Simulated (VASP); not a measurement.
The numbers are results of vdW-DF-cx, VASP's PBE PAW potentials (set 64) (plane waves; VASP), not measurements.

Input for VASP

**INCAR**
```
AGGAC=0.0
ALGO=Normal
EDIFF=1E-7
ENCUT=520
GGA=CX
ICHARG=11
ISMEAR=0
LASPH=.TRUE.
LCHARG=.FALSE.
LMAXMIX=6
LORBIT=11
LREAL=.FALSE.
LUSE_VDW=.TRUE.
LWAVE=.FALSE.
NELM=100
PREC=Accurate
SIGMA=0.05
SYSTEM=Os
```

POSCAR:
```
Os
2.7387810
  0.5000000649  -0.8660253863   0.0000000000
  0.5000000649   0.8660253863   0.0000000000
  0.0000000000   0.0000000000   1.5769803856
Os
2
Direct
  0.3333330000   0.6666670000   0.2500000000
  0.6666670000   0.3333330000   0.7500000000
```

File KPOINTS:
```
k-points along high-symmetry lines
10
Line-mode
Reciprocal
  0.000000   0.000000   0.000000 ! GAMMA
  0.000000   0.500000   0.000000 ! M

  0.000000   0.500000   0.000000 ! M
 -0.333333   0.666667   0.000000 ! K

 -0.333333   0.666667   0.000000 ! K
  0.000000   0.000000   0.000000 ! GAMMA

  0.000000   0.000000   0.000000 ! GAMMA
  0.000000   0.000000   0.500000 ! A

  0.000000   0.000000   0.500000 ! A
  0.000000   0.500000   0.500000 ! L

  0.000000   0.500000   0.500000 ! L
 -0.333333   0.666667   0.500000 ! H

 -0.333333   0.666667   0.500000 ! H
  0.000000   0.000000   0.500000 ! A

  0.000000   0.500000   0.500000 ! L
  0.000000   0.500000   0.000000 ! M

 -0.333333   0.666667   0.500000 ! H
 -0.333333   0.666667   0.000000 ! K
```

POTCAR, in this order: Os (PBE.64 set). Program: vasp_std. Read from the step before: CHGCAR.

The resulting files:

File OSZICAR:
```
       N       E                     dE             d eps       ncg     rms          rms(c)
DAV:   1     0.115203018161E+03    0.11520E+03   -0.77609E+03  2160   0.127E+03
DAV:   2    -0.107407275961E+02   -0.12594E+03   -0.11337E+03  2300   0.400E+02
DAV:   3    -0.186049885073E+02   -0.78643E+01   -0.71416E+01  2628   0.810E+01
DAV:   4    -0.188086923692E+02   -0.20370E+00   -0.20048E+00  2324   0.136E+01
DAV:   5    -0.188111984239E+02   -0.25061E-02   -0.25041E-02  2488   0.123E+00
DAV:   6    -0.188112581277E+02   -0.59704E-04   -0.59704E-04  2492   0.167E-01
DAV:   7    -0.188112597682E+02   -0.16405E-05   -0.16407E-05  2588   0.216E-02
DAV:   8    -0.188112598456E+02   -0.77442E-07   -0.77426E-07  2060   0.380E-03
   1 F= -.18811260E+02 E0= -.18810596E+02  d E =-.132689E-02
```

**OUTCAR**
```
 val. band max:        9.3899162204   @ k =   0.0000   0.2778   0.0000

 cond. band min:       9.4243473035   @ k =  -0.3333   0.6667   0.2778



 k-point     1 :       0.0000    0.0000    0.0000
  band No.  band energies     occupation
      1      -1.6189      2.00000
      2       1.5365      2.00000
      3       6.2498      2.00000
      4       6.2498      2.00000
      5       6.5271      2.00000
      6       7.0921      2.00000
      7       7.0921      2.00000
      8       7.7250      2.00000
      9       7.7251      2.00000
     10       9.3766      1.45473
     11      10.9802      0.00000
     12      10.9802      0.00000

 k-point     2 :       0.0000    0.0556    0.0000
  band No.  band energies     occupation
      1      -1.4939      2.00000
      2       1.6480      2.00000
      3       5.9684      2.00000
      4       6.3596      2.00000
      5       6.7746      2.00000
      6       7.0169      2.00000
      7       7.1946      2.00000
      8       7.5774      2.00000
      9       7.6352      2.00000
     10       8.7598      2.00000
     11      11.0432      0.00000
     12      11.7788      0.00000

 k-point     3 :       0.0000    0.1111    0.0000
  band No.  band energies     occupation
      1      -1.1292      2.00000
      2       1.9605      2.00000
      3       5.5480      2.00000
      4       6.6847      2.00000
      5       6.7863      2.00000
      6       6.9876      2.00000
      7       7.1679      2.00000
      8       7.3970      2.00000
      9       7.4971      2.00000
     10       8.1036      2.00000
     11      11.2035      0.00000
     12      13.1348      0.00000

 k-point     4 :       0.0000    0.1667    0.0000
  band No.  band energies     occupation
      1      -0.5577      2.00000
      2       2.3917      2.00000
      3       5.1482      2.00000
      4       6.0706      2.00000
      5       6.5200      2.00000
      6       7.0757      2.00000
      7       7.2121      2.00000
...
```

The density is held fixed in this step, so its total energy and stress have no physical meaning. Unless said otherwise, spin-orbit coupling is left out, though it shifts the bands of the heavy elements here.

The crystal is Os in the hcp structure, relaxed first. It is a metal: the "val. band max" and "cond. band min" lines only give levels next to the Fermi level of this run, not the edges of a gap. That Fermi level and the occupations come from filling the bands at the k-points of this path alone, so the metal's true Fermi level has to be taken from the self-consistent run on a full mesh.
